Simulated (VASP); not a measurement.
A convergence study with VASP on Ge (diamond): one setting is varied, all else stays as given below, so the limit is that of these other settings. The cell's lengths are 1 % over those of the tabulated start and one atom is moved, so it is off equilibrium.

```yaml
crystal:
  lattice:
    - [0.00000, 2.85729, 2.85729]
    - [2.85729, 0.00000, 2.85729]
    - [2.85729, 2.85729, 0.00000]
  atoms:
    - { symbol: Ge, position: [0.00000, 0.00000, 0.00000] }
    - { symbol: Ge, position: [0.23940, 0.26060, 0.26060] }
```

Method: PBE GGA, VASP's PBE PAW potentials (set 64) (plane waves; VASP). The tightest run used: 1000 eV cut-off, 9×9×9 Γ-centred mesh, Gaussian smearing of 0.050 eV, potentials Ge_d.

The reference is ENCUT = 1000, which took about 3 core-minutes. Costs are core time on shared hosts, one run each; read them as rough ratios.

### Question
Of the settings ENCUT = 150; ENCUT = 200; ENCUT = 250; ENCUT = 300; ENCUT = 350; ENCUT = 400; ENCUT = 450; ENCUT = 500; ENCUT = 550; ENCUT = 600; ENCUT = 650; ENCUT = 700; ENCUT = 750; ENCUT = 800; ENCUT = 850; ENCUT = 1000, which is the lowest that keeps the difference from the reference in the stress, largest component (GPa) within 0.5 from there on, and what does it cost?

### Answer
ENCUT = 350; its cost over the reference is about 1/3.
```json
[
 {"setting": "ENCUT = 150", "difference in the stress, largest component (GPa)": "1141.18", "cost over the reference": "about 1/10"},
 {"setting": "ENCUT = 200", "difference in the stress, largest component (GPa)": "142.80", "cost over the reference": "about 1/9"},
 {"setting": "ENCUT = 250", "difference in the stress, largest component (GPa)": "18.97", "cost over the reference": "about 1/6"},
 {"setting": "ENCUT = 300", "difference in the stress, largest component (GPa)": "1.44", "cost over the reference": "about 1/6"},
 {"setting": "ENCUT = 350", "difference in the stress, largest component (GPa)": "0.05", "cost over the reference": "about 1/3"},
 {"setting": "ENCUT = 400", "difference in the stress, largest component (GPa)": "0.36", "cost over the reference": "about 1/3"},
 {"setting": "ENCUT = 450", "difference in the stress, largest component (GPa)": "0.30", "cost over the reference": "about 1/3"},
 {"setting": "ENCUT = 500", "difference in the stress, largest component (GPa)": "0.09", "cost over the reference": "about 1/3"},
 {"setting": "ENCUT = 550", "difference in the stress, largest component (GPa)": "0.00", "cost over the reference": "about 1/3"},
 {"setting": "ENCUT = 600", "difference in the stress, largest component (GPa)": "0.01", "cost over the reference": "about 1/3"},
 {"setting": "ENCUT = 650", "difference in the stress, largest component (GPa)": "0.03", "cost over the reference": "within a factor of 2"},
 {"setting": "ENCUT = 700", "difference in the stress, largest component (GPa)": "0.03", "cost over the reference": "within a factor of 2"},
 {"setting": "ENCUT = 750", "difference in the stress, largest component (GPa)": "0.01", "cost over the reference": "within a factor of 2"},
 {"setting": "ENCUT = 800", "difference in the stress, largest component (GPa)": "0.00", "cost over the reference": "within a factor of 2"},
 {"setting": "ENCUT = 850", "difference in the stress, largest component (GPa)": "0.01", "cost over the reference": "within a factor of 2"},
 {"setting": "ENCUT = 1000", "difference in the stress, largest component (GPa)": "0.00", "cost over the reference": "reference"}
]
```

Left out are rungs that failed or repeat a setting and relaxations that didn't move; long series are thinned to 24 rows.

The compound is Ge in the diamond structure. The cell was not relaxed at this level, it is distorted from the ideal structure.
